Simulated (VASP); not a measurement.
Calculation: PBE GGA, VASP's PBE PAW potentials (set 64) (plane waves; VASP).

A VASP calculation is set up with these files.

**POSCAR**
```
TiCo
1
    2.9861100000     0.0000000000     0.0000000000
    0.0000000000     2.9861100000     0.0000000000
    0.0000000000     0.0000000000     2.9861100000
Ti Co
1 1
Direct
 -0.0017480000  -0.0020310000  -0.0079390000
  0.5017480000   0.5020310000   0.5079390000
```

### INCAR
```
SYSTEM = TiCo
PREC = Accurate; ENCUT = 300; LREAL = .False.
LASPH = .True.
EDIFF = 1E-6; NELM = 100; ALGO = Normal
LMAXMIX = 4
ISMEAR = -1; SIGMA = 0.1
GGA = PE
ISPIN = 2
ISIF = 2
LWAVE = .False.; LCHARG = .False.; LORBIT = 11
```

**KPOINTS**
```
Automatic mesh
0
Gamma
8 8 8
0 0 0
```

POTCAR, in this order: Ti_sv Co (PBE.64 set). Program: vasp_std. The INCAR's line for the spin-polarised start is left out here.

The run has a spin-polarised start.

Question: Predict the energy per atom (σ→0), cell moment, largest force.

Answer: 
```yaml
energy per atom (σ→0): -7.821 eV/atom
cell_moment: 0.80 μB
largest_force: 0.237 eV/Å
```

**OSZICAR**
```
...
DAV:  13    -0.156780525417E+02   -0.72243E-03   -0.24923E-03 23064   0.507E-01    0.306E-01
DAV:  14    -0.156786616276E+02   -0.60909E-03   -0.20862E-02 22864   0.138E+00    0.140E-01
DAV:  15    -0.156791016056E+02   -0.43998E-03   -0.10629E-03 22304   0.334E-01    0.734E-02
DAV:  16    -0.156790426175E+02    0.58988E-04   -0.52176E-04 21768   0.239E-01    0.561E-02
DAV:  17    -0.156790826260E+02   -0.40009E-04   -0.24103E-04 23072   0.161E-01    0.825E-03
DAV:  18    -0.156790847047E+02   -0.20787E-05   -0.11823E-05 19176   0.287E-02    0.303E-03
DAV:  19    -0.156790849483E+02   -0.24355E-06   -0.13602E-06  8984   0.112E-02
   1 F= -.15679085E+02 E0= -.15642925E+02  d E =-.723198E-01  mag=     0.8007
```

The structure comes from a computed database's TiCo entry; how it stands against other phases isn't given here. The cell was not relaxed at this level, atoms are displaced from their ideal sites.
